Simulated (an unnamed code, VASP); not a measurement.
# MoS2 in two plane-wave programs

One calculation is typed for both programs; each brings its own data sets. How far apart do they land? The cell is taken from a series of runs on this material, whose earlier steps may have relaxed, scaled, displaced or heated it; both programs get it as it stands.

Main program and level: unnamed code; plane waves, with VASP 6.6.1 beside it; PBEsol.

## Step 1: Set-up

The cell holds 3 atoms: 1 Mo and 2 S. Its edges and angles: a = 3.298 Å, b = 3.298 Å, c = 30.000 Å, α = 90.0°, β = 90.0°, γ = 120.0°. Vacuum lies along c.

## Step 2: unnamed code: zone-centre phonons, PBEsol

The unnamed code runs on its PAW soft_1 files.

Second derivatives magnify differences that forces hide, and they need a tight electronic threshold.

input.yaml reads:

```yaml
crystal:
  lattice:
    - [3.2976300674, 0.0, 0.0]
    - [-1.6488150337, 2.8558314107, 0.0]
    - [0.0, 0.0, 30.0]
  atoms:
    - { symbol: Mo, position: [0.3333333333, 0.6666666667, 0.3333333333] }
    - { symbol: S, position: [0.6666666667, 0.3333333333, 0.3836064757] }
    - { symbol: S, position: [0.6666666667, 0.3333333333, 0.283060191] }
  periodic: [true, true, false]
kpoints:
  mp_grid: { grid: [12, 12, 1] }
hamiltonian:
  xc: pbesol
  pseudopotentials: { kind: paw, paw: { folder: soft_1 }, xc_functional: pbe }
scf:
  occupations: { method: fixed }
output:
  eigenvalues: true
phonons:
  method: dfpt
```

Run with:

```console
$ dft run input.yaml --threads 4 --pin off --max-ram 16384MiB --backend cpu --events-out ev --progress --plain --runs-dir out
```

Numbers of over 12 decimals in the logs are rounded to 6 here.

Log:

```text
Engine: dft, x86_64-unknown-linux-gnu
Pseudopotentials: kind: paw
Pseudopotential: Mo, paw, valence charge 14, recommended cutoff 420 eV (normal), soft_1/Mo.paw
Pseudopotential: S, paw, valence charge 6, recommended cutoff 420 eV (normal), soft_1/S.paw
Functional definition: PBEsol
  exchange = pbesol_x
  correlation = pbesol_c
Crystal: 3 atoms, lattice volume = 282.524 Å³
Basis set: ecut = 420 eV, 5597 PW (Γ), exchange–correlation on 48×48×432 points (8 copies of the dense FFT grid, shifted against one another)
Bands: 17, of which v1, the nominal top of the filled ones, is band 13 counted from 1 (12 counted from 0)
Symmetry: 12 space group operations
k-points: 43 of 144 (irreducible under 2 space group operations, time reversal used)
Non-local potential: Mo, projectors of the file, l = 0: 3, l = 1: 2, l = 2: 2, l = 3: 1
Non-local potential: S, projectors of the file, l = 0: 2, l = 1: 2, l = 2: 1
PAW form: soft (Blöchl's): semilocal exchange-correlation on the pseudo side does not see the compensation charge
PAW frozen core: Mo, regenerated for the run's functional, and the local potential with it (the file was generated under x = pbe(κ = 0.804, μ = 0.219515), c = pbe(β = 0.066725))
PAW frozen core: S, regenerated for the run's functional, and the local potential with it (the file was generated under x = pbe(κ = 0.804, μ = 0.219515), c = pbe(β = 0.066725))
PAW one-centre angular grid: Mo, 590 points (default); XC on 64 Gauss nodes
PAW one-centre angular grid: S, 110 points (default); XC on 64 Gauss nodes
Initial density: superposition of atomic densities (neutral atoms: chi_scale 0, normalization atom)
Initial wavefunctions: pseudopotential atomic-orbital guess
Functional: x = pbesol(κ = 0.804, μ = 0.123457), c = pbesol(β = 0.046)
SCF iter   1: F=—  HF=-6671.609753 eV  |F-HF|=—  |Δ(HF+E_count)|=         —  Δρ=4.01e-2  dr2=7.40e0  ethr=3.10e-3  ⟨swp⟩=8.1  Hψ=5255  notcnv=0  defer=53
preconditioner: auto → none  [insulator: Δε(μ)=0.992 eV  Ē_g=8.715 eV  n_scr=16 (ndim 8)  ℏωp=9.4 eV  f_vac=0.763  ε∞_Penn≈2.2]
SCF iter   2: F=—  HF=-6673.669339 eV  |F-HF|=—  |Δ(HF+E_count)|=    2.06e0  Δρ=6.23e-2  dr2=2.92e1  ethr=3.10e-3  ⟨swp⟩=6.3  Hψ=3109  notcnv=0  defer=67  recentre
SCF iter   3: F=—  HF=-6670.260133 eV  |F-HF|=—  |Δ(HF+E_count)|=    3.41e0  Δρ=1.89e-2  dr2=1.53e0  ethr=3.10e-3  ⟨swp⟩=5.7  Hψ=2669  notcnv=0  defer=75
SCF iter   4: F=—  HF=-6669.969994 eV  |F-HF|=—  |Δ(HF+E_count)|=   2.90e-1  Δρ=4.79e-3  dr2=3.74e-2  ethr=3.10e-3  ⟨swp⟩=4.3  Hψ=2121  notcnv=0  defer=70
SCF iter   5: F=—  HF=-6669.963225 eV  |F-HF|=—  |Δ(HF+E_count)|=   6.77e-3  Δρ=5.92e-4  dr2=4.87e-4  ethr=1.44e-4  ⟨swp⟩=3.5  Hψ=1649  notcnv=0  defer=85
SCF iter   6: F=—  HF=-6669.962996 eV  |F-HF|=—  |Δ(HF+E_count)|=   2.28e-4  Δρ=1.41e-4  dr2=4.17e-5  ethr=1.87e-6  ⟨swp⟩=3.8  Hψ=1935  notcnv=0  defer=86
SCF iter   7: F=—  HF=-6669.962997 eV  |F-HF|=—  |Δ(HF+E_count)|=   3.98e-7  Δρ=3.23e-5  dr2=1.27e-6  ethr=1.60e-7  ⟨swp⟩=3.1  Hψ=1406  notcnv=0  defer=86
SCF iter   8: F=—  HF=-6669.962988 eV  |F-HF|=—  |Δ(HF+E_count)|=   9.24e-6  Δρ=7.33e-6  dr2=1.39e-7  ethr=4.90e-9  ⟨swp⟩=3.3  Hψ=1666  notcnv=0  defer=85
SCF iter   9: F=—  HF=-6669.962987 eV  |F-HF|=—  |Δ(HF+E_count)|=   5.90e-9  Δρ=9.50e-7  dr2=2.06e-9  ethr=5.36e-10  ⟨swp⟩=3.2  Hψ=1298  notcnv=0  defer=85
SCF iter  10: F=—  HF=-6669.962987 eV  |F-HF|=—  |Δ(HF+E_count)|=  4.57e-10  Δρ=2.13e-7  dr2=2.37e-10  ethr=7.91e-12  ⟨swp⟩=4.0  Hψ=1979  notcnv=0  defer=85
SCF iter  11: F=-6669.962987 eV  HF=-6669.962987 eV  |F-HF|=5.28e-11  |Δ(HF+E_count)|=  1.08e-10  Δρ=5.98e-8  dr2=3.95e-11  ethr=1.00e-12  ⟨swp⟩=20.9  Hψ=8733  notcnv=0
SCF 1 converged in 11 iterations: F = -6669.962987 eV  dr2 = 3.95e-11
  greatest PAW one-centre occupation: 0.999 electrons in one spin orbital (limit 2), on the Mo atom at site 0 (counted from 0), in its partial waves of l = 0
DFPT response loops at Γ: preconditioner auto → none (the input reference at scf.mixing.eps_inf says where Resta's filter doesn't serve); β = 0.50; Broyden in place of MSR1
SCF converged after 11 iterations
Free energy (F): -6669.962987 eV
Harris-Foulkes:  -6669.962987 eV  (|F-HF|=5.28e-11)
Internal energy: -6669.962987 eV  (E = F + TS)
E sigma→0 (E₀):  -6669.962987 eV
Fermi energy:    -5.697756 eV
--- Per-component energies (eV) ---
  E_band       = -579.055629
  E_kinetic    = 629.682491
  E_local      = -41474.559245  (includes V_loc(G=0)·N_el)
  E_nonlocal   = 218.911358
  E_hartree    = 20304.410168
  E_xc         = -349.796516
  E_vxc        = -382.460991  (∫ρ·V_xc dr)
  E_paw        = -4338.334603  (= ΣΔE_a)
  E_vpaw       = -179.448908  (= ΣTr[D̂ρ^β])
  E_aug_tail   = 0.000044  (compensation charges beyond the density's cutoff)
  E_ewald      = 18339.390115
  E_core_change = 0.333199  (= ΣΔE_core)
  E_smearing   = -0.000000  (= −TS)
  E_closure    = -0.000000  (closes the sum)
  Σ components = -6669.962987   (vs F -6669.962987, Δ=0.00e0)
--- Band table (eV; the first three rows and the last of 43) ---
  k-point 0: bands = [... 9 lower, -7.8874, -7.8874, -7.4188, -5.6978, -3.5814, -3.5814, -3.1890, -3.1890]
  k-point 1: bands = [... 9 lower, -8.2952, -8.0297, -7.1305, -5.7938, -3.7002, -3.4073, -3.3953, -3.3013]
  k-point 2: bands = [... 9 lower, -8.6472, -8.3690, -6.9821, -6.1300, -3.7385, -3.6970, -3.5730, -2.9932]
  k-point 42: bands = [... 9 lower, -9.0914, -8.9620, -7.4694, -6.7321, -4.2384, -3.5535, -2.9987, -1.7495]
--- Phonons (Γ-DFPT): 4 representative perturbations + reference, on 43 of 144 k-points (Σ response iterations 17) ---
  k mesh reduced under 2 symmetry operations, with k and −k counted as one. Each operation leaves every solved perturbation unchanged. A smaller set is not used because it would not reduce the number of displacements times k-points to solve
  ASR residual: 1.510e-4 → 0.000e0 eV/Å²; symmetrization residual: 9.761e-6 eV/Å²
  ASR residual per site (eV/Å²): 1.51e-4 4.40e-5 4.40e-5
  Γ frequencies (cm⁻¹): 0.00 0.00 0.00 268.90 268.90 358.13 358.13 399.04 446.17
  non-analytic LO–TO correction: not included (Born effective charges unavailable; polar crystals: no LO–TO splitting at Γ)
```

Elapsed: 21 s, on 4 threads of Intel Xeon Platinum 8488C (Sapphire Rapids), shared host; peak memory 1.2 GiB.

## Step 3: VASP: zone-centre phonons, PBEsol

The same cell, functional and mesh now go to VASP, with its own data sets.

Lines of VASP's logs that name or quote its potential files are left out.

INCAR reads:

```
SYSTEM = MoS2
PREC = Accurate
ENCUT = 500
EDIFF = 1E-08
NELM = 120
ISMEAR = 0
SIGMA = 0.01
LREAL = .FALSE.
ALGO = Normal
GGA = PS
NBANDS = 19
LASPH = .TRUE.
LORBIT = 11
LWAVE = .FALSE.
LCHARG = .FALSE.
ISIF = 2
IBRION = 8
GGA_COMPAT = .FALSE.
EFERMI = MIDGAP
NELMDL = -8
KPAR = 2
```

POSCAR reads:

```
MoS2
1.0
    3.2976300674      0.0000000000      0.0000000000
   -1.6488150337      2.8558314107      0.0000000000
    0.0000000000      0.0000000000     30.0000000000
Mo S
1 2
Direct
    0.3333333333      0.6666666667      0.3333333333
    0.6666666666      0.3333333334      0.3836064756
    0.6666666666      0.3333333334      0.2830601909
```

KPOINTS reads:

```
Automatic mesh
0
Gamma
12 12 1
0 0 0
```

Potentials, in the order of the species: Mo_sv and S (PBE family, release 64).

Run with:

```console
$ mpirun -np 2 vasp_std
```

Log:

```text
[banner, memory and clock lines left out]
running    2 mpi-ranks, on    1 nodes
 distrk:  each k-point on    1 cores,    2 groups
 distr:  one band on    1 cores,    1 groups

 POSCAR found type information on POSCAR MoS
 POSCAR found :  2 types and       3 ions
|                                                                             |
|               ----> ADVICE to this user running VASP <----                  |
|                                                                             |
|     You enforced a specific xc type in the INCAR file but a different       |
|     [... a line on the potential file left out ...]
|     I HOPE YOU KNOW WHAT YOU ARE DOING!                                     |
|                                                                             |

 LDA part: xc-table for (Slater+PW92), standard interpolation
 POSCAR, INCAR and KPOINTS ok, starting setup
 FFT: planning ... GRIDC
 FFT: planning ... GRID_SOFT
 FFT: planning ... GRID
 WAVECAR not read
 entering main loop
       N       E                     dE             d eps       ncg     rms          rms(c)
DAV:   1     0.143853819323E+03    0.14385E+03   -0.12501E+04  1026   0.986E+02
DAV:   2    -0.105309547767E+02   -0.15438E+03   -0.15012E+03  1001   0.207E+02
DAV:   3    -0.247017828462E+02   -0.14171E+02   -0.14115E+02  1022   0.574E+01
DAV:   4    -0.248782156820E+02   -0.17643E+00   -0.17568E+00   944   0.725E+00
DAV:   5    -0.248823041161E+02   -0.40884E-02   -0.40861E-02   964   0.108E+00
DAV:   6    -0.248824581826E+02   -0.15407E-03   -0.15406E-03   987   0.189E-01
DAV:   7    -0.248824640858E+02   -0.59032E-05   -0.59031E-05  1000   0.335E-02
DAV:   8    -0.248824643724E+02   -0.28657E-06   -0.28653E-06   992   0.681E-03    0.225E+01
DAV:   9    -0.236619062409E+02    0.12206E+01   -0.13730E+01   761   0.218E+01    0.850E+00
DAV:  10    -0.234211225552E+02    0.24078E+00   -0.60747E+00   780   0.140E+01    0.558E+00
DAV:  11    -0.232180966835E+02    0.20303E+00   -0.10662E+00   801   0.622E+00    0.141E+00
DAV:  12    -0.232184775548E+02   -0.38087E-03   -0.37086E-02   944   0.118E+00    0.724E-01
DAV:  13    -0.232150943391E+02    0.33832E-02   -0.21815E-02   820   0.915E-01    0.182E-01
DAV:  14    -0.232147654239E+02    0.32892E-03   -0.79112E-04   840   0.199E-01    0.756E-02
[...]
DAV:  23    -0.232149578775E+02   -0.47236E-05   -0.90299E-08   775   0.974E-04    0.471E-04
DAV:  24    -0.232149625165E+02   -0.46391E-05   -0.14717E-07   821   0.925E-04    0.273E-04
DAV:  25    -0.232149637886E+02   -0.12721E-05   -0.15211E-08   816   0.317E-04    0.278E-04
DAV:  26    -0.232149645728E+02   -0.78416E-06   -0.10161E-08   767   0.326E-04    0.843E-05
DAV:  27    -0.232149647431E+02   -0.17032E-06    0.92474E-11   631   0.889E-05    0.633E-05
DAV:  28    -0.232149647883E+02   -0.45198E-07    0.69260E-10   517   0.504E-05    0.314E-05
DAV:  29    -0.232149648016E+02   -0.13323E-07    0.80642E-10   499   0.339E-05    0.540E-06
DAV:  30    -0.232149648051E+02   -0.35170E-08    0.83739E-10   460   0.201E-05
   1 F= -.23214965E+02 E0= -.23214965E+02  d E =0.000000E+00
 Linear response reoptimize wavefunctions to high precision
DAV:   1    -0.232149648062E+02   -0.11128E-08    0.86487E-10   531   0.977E-06
DAV:   2    -0.232149648063E+02   -0.27285E-10    0.87230E-10   505   0.380E-06
 Linear response DOF=           4
 Linear response progress:
  Degree of freedom:   1/  4
       N       E                     dE             d eps       ncg     rms          rms(c)
RMM:   1    -0.778009272770E+00   -0.77801E+00    0.36410E+00  3084   0.202E+01
RMM:   2    -0.573980765699E+00    0.20403E+00   -0.27696E-01  4215   0.352E+00    0.190E-01
RMM:   3    -0.573105820797E+00    0.87494E-03   -0.79675E-03  5303   0.537E-01    0.104E-01
RMM:   4    -0.572048655569E+00    0.10572E-02   -0.86483E-04  6139   0.174E-01    0.349E-02
RMM:   5    -0.571901230709E+00    0.14742E-03   -0.99017E-05  6337   0.508E-02    0.677E-03
RMM:   6    -0.571974859104E+00   -0.73628E-04   -0.53749E-05  5899   0.174E-02    0.199E-03
RMM:   7    -0.572005193730E+00   -0.30335E-04   -0.30181E-05  6116   0.725E-03    0.979E-04
RMM:   8    -0.572007920180E+00   -0.27265E-05   -0.17805E-05  6270   0.321E-03    0.407E-04
RMM:   9    -0.572005568083E+00    0.23521E-05   -0.97959E-06  6211   0.170E-03    0.152E-04
RMM:  10    -0.572008680744E+00   -0.31127E-05   -0.55373E-06  5989   0.958E-04    0.526E-05
RMM:  11    -0.572009552749E+00   -0.87201E-06   -0.29791E-06  6596   0.514E-04    0.210E-05
RMM:  12    -0.572009818323E+00   -0.26557E-06   -0.16041E-06  6799   0.288E-04    0.953E-06
RMM:  13    -0.572010015732E+00   -0.19741E-06   -0.84924E-07  6568   0.181E-04    0.462E-06
RMM:  14    -0.572010064861E+00   -0.49129E-07   -0.47311E-07  6695   0.122E-04    0.478E-06
RMM:  15    -0.572010209189E+00   -0.14433E-06   -0.25742E-07  6168   0.958E-05    0.224E-06
RMM:  16    -0.572010141281E+00    0.67909E-07   -0.15510E-07  5835   0.747E-05    0.379E-06
RMM:  17    -0.572010200657E+00   -0.59376E-07   -0.82924E-08  6168   0.640E-05    0.170E-06
RMM:  18    -0.572010235029E+00   -0.34372E-07   -0.36392E-08  6655   0.576E-05    0.503E-07
RMM:  19    -0.572010250898E+00   -0.15870E-07   -0.23822E-08  6495   0.533E-05    0.269E-07
RMM:  20    -0.572010253138E+00   -0.22393E-08   -0.88940E-09  4982   0.508E-05    0.339E-07
 first order change of Fermi-energy  -0.38496E-03
 force on displaced ion       1 direction 1 : -18.144   0.000   0.000
 Linear response progress:
  Degree of freedom:   2/  4
       N       E                     dE             d eps       ncg     rms          rms(c)
RMM:   1    -0.941433216443E+00   -0.94143E+00    0.41848E+00   845   0.202E+01
RMM:   2    -0.745252824730E+00    0.19618E+00   -0.28697E-01  1092   0.331E+00    0.186E-01
RMM:   3    -0.743915200083E+00    0.13376E-02   -0.70657E-03  1220   0.527E-01    0.115E-01
RMM:   4    -0.742695303893E+00    0.12199E-02   -0.91176E-04  1427   0.165E-01    0.637E-02
RMM:   5    -0.742232268604E+00    0.46304E-03   -0.17329E-04  1569   0.570E-02    0.140E-02
RMM:   6    -0.742254923517E+00   -0.22655E-04   -0.16121E-05  1332   0.180E-02    0.502E-03
RMM:   7    -0.742298604064E+00   -0.43681E-04   -0.20323E-06  1377   0.786E-03    0.236E-03
RMM:   8    -0.742303888094E+00   -0.52840E-05   -0.19171E-06  1549   0.280E-03    0.128E-03
RMM:   9    -0.742311653778E+00   -0.77657E-05    0.32740E-06  1547   0.148E-03    0.279E-04
RMM:  10    -0.742312769409E+00   -0.11156E-05    0.96421E-07  1572   0.680E-04    0.124E-04
RMM:  11    -0.742311718105E+00    0.10513E-05    0.31524E-07  1322   0.502E-04    0.772E-05
RMM:  12    -0.742311658395E+00    0.59710E-07   -0.48923E-07  1456   0.225E-04    0.565E-05
RMM:  13    -0.742312151227E+00   -0.49283E-06    0.41746E-07  1358   0.222E-04    0.396E-05
RMM:  14    -0.742312067159E+00    0.84068E-07    0.10049E-07  1396   0.163E-04    0.207E-05
RMM:  15    -0.742311960240E+00    0.10692E-06    0.89292E-08  1407   0.103E-04    0.830E-06
RMM:  16    -0.742312008331E+00   -0.48090E-07    0.46275E-08  1406   0.936E-05    0.690E-06
RMM:  17    -0.742312006668E+00    0.16631E-08    0.13693E-08  1418   0.783E-05    0.237E-06
 first order change of Fermi-energy  -0.38107E-03
 force on displaced ion       1 direction 3 :  -0.000  -0.000 -28.126
 Linear response progress:
  Degree of freedom:   3/  4
       N       E                     dE             d eps       ncg     rms          rms(c)
RMM:   1    -0.108209964364E+00   -0.10821E+00   -0.12579E-01  6969   0.177E+00
RMM:   2    -0.933810426902E-01    0.14829E-01   -0.11950E-02  4715   0.552E-01    0.124E-01
RMM:   3    -0.937229093543E-01   -0.34187E-03   -0.45821E-04  4815   0.124E-01    0.698E-02
RMM:   4    -0.939454193607E-01   -0.22251E-03   -0.62610E-05  4917   0.484E-02    0.146E-02
RMM:   5    -0.939319930620E-01    0.13426E-04   -0.33136E-06  5251   0.106E-02    0.578E-03
RMM:   6    -0.939142783979E-01    0.17715E-04   -0.45141E-07  5106   0.375E-03    0.204E-03
RMM:   7    -0.939228580573E-01   -0.85797E-05   -0.13810E-07  4881   0.137E-03    0.494E-04
RMM:   8    -0.939223182533E-01    0.53980E-06    0.50299E-08  5382   0.375E-04    0.147E-04
RMM:   9    -0.939218049052E-01    0.51335E-06   -0.20546E-08  5215   0.139E-04    0.533E-05
RMM:  10    -0.939214341677E-01    0.37074E-06   -0.53832E-08  5185   0.113E-04    0.151E-05
RMM:  11    -0.939215338552E-01   -0.99687E-07   -0.80331E-08  5637   0.673E-05    0.536E-06
RMM:  12    -0.939215691273E-01   -0.35272E-07    0.39729E-09  5351   0.578E-05    0.101E-06
RMM:  13    -0.939215680113E-01    0.11159E-08   -0.22950E-08  5399   0.527E-05    0.683E-07
 first order change of Fermi-energy   0.16108E-03
 force on displaced ion       2 direction 1 :  -8.780   0.000   0.000
 Linear response progress:
  Degree of freedom:   4/  4
       N       E                     dE             d eps       ncg     rms          rms(c)
RMM:   1    -0.166768359764E+00   -0.16677E+00   -0.11145E-01  1788   0.181E+00
RMM:   2    -0.150741839202E+00    0.16027E-01   -0.14400E-02  1202   0.590E-01    0.307E-01
RMM:   3    -0.150804477744E+00   -0.62639E-04   -0.11561E-03  1155   0.176E-01    0.221E-01
RMM:   4    -0.150929004079E+00   -0.12453E-03   -0.33062E-04  1125   0.103E-01    0.513E-02
RMM:   5    -0.150904577594E+00    0.24426E-04   -0.14480E-04  1118   0.723E-02    0.264E-02
RMM:   6    -0.150926718336E+00   -0.22141E-04   -0.11255E-05  1174   0.212E-02    0.570E-03
RMM:   7    -0.150932833463E+00   -0.61151E-05   -0.68999E-07  1295   0.530E-03    0.288E-03
RMM:   8    -0.150936662793E+00   -0.38293E-05   -0.72068E-08  1227   0.154E-03    0.100E-03
RMM:   9    -0.150938897663E+00   -0.22349E-05   -0.29322E-08  1172   0.983E-04    0.407E-04
RMM:  10    -0.150941420947E+00   -0.25233E-05   -0.30293E-08  1294   0.506E-04    0.201E-04
RMM:  11    -0.150944333332E+00   -0.29124E-05   -0.37423E-08  1246   0.460E-04    0.201E-04
RMM:  12    -0.150945867156E+00   -0.15338E-05   -0.21028E-09  1298   0.321E-04    0.649E-05
RMM:  13    -0.150946727718E+00   -0.86056E-06   -0.10071E-07  1319   0.213E-04    0.310E-05
RMM:  14    -0.150946895013E+00   -0.16730E-06    0.10446E-07  1376   0.169E-04    0.398E-05
RMM:  15    -0.150946910318E+00   -0.15305E-07   -0.33606E-09  1368   0.134E-04    0.909E-06
RMM:  16    -0.150946933828E+00   -0.23510E-07    0.31035E-08  1430   0.873E-05    0.464E-06
RMM:  17    -0.150946958972E+00   -0.25144E-07    0.13077E-08  1396   0.822E-05    0.424E-06
RMM:  18    -0.150946966377E+00   -0.74051E-08    0.62104E-08  1369   0.739E-05    0.186E-06
 first order change of Fermi-energy   0.29576E+00
 force on displaced ion       2 direction 3 :  -0.000   0.000 -16.416
 Linear response finished
```

Hardware: 2 MPI ranks of Intel Xeon Platinum 8375C at 2.90GHz (Ice Lake), shared host.

(Part 1 of 2 ends here.)

[Lines on the potential files, build, host, timing and source positions are cut from VASP's logs without a mark.]

[Logs are printed without paths, hosts, clocks, repeated set-up lines and the standing remarks that a program may print on its own settings, such as how far it seeks lower states.]

[Hosts, paths, dates, database ids (printed as entryN), source tags and the programs' standing remarks are cut or masked in the printed files.]

[VASP runs that did not converge can be left out without a line of their own.]
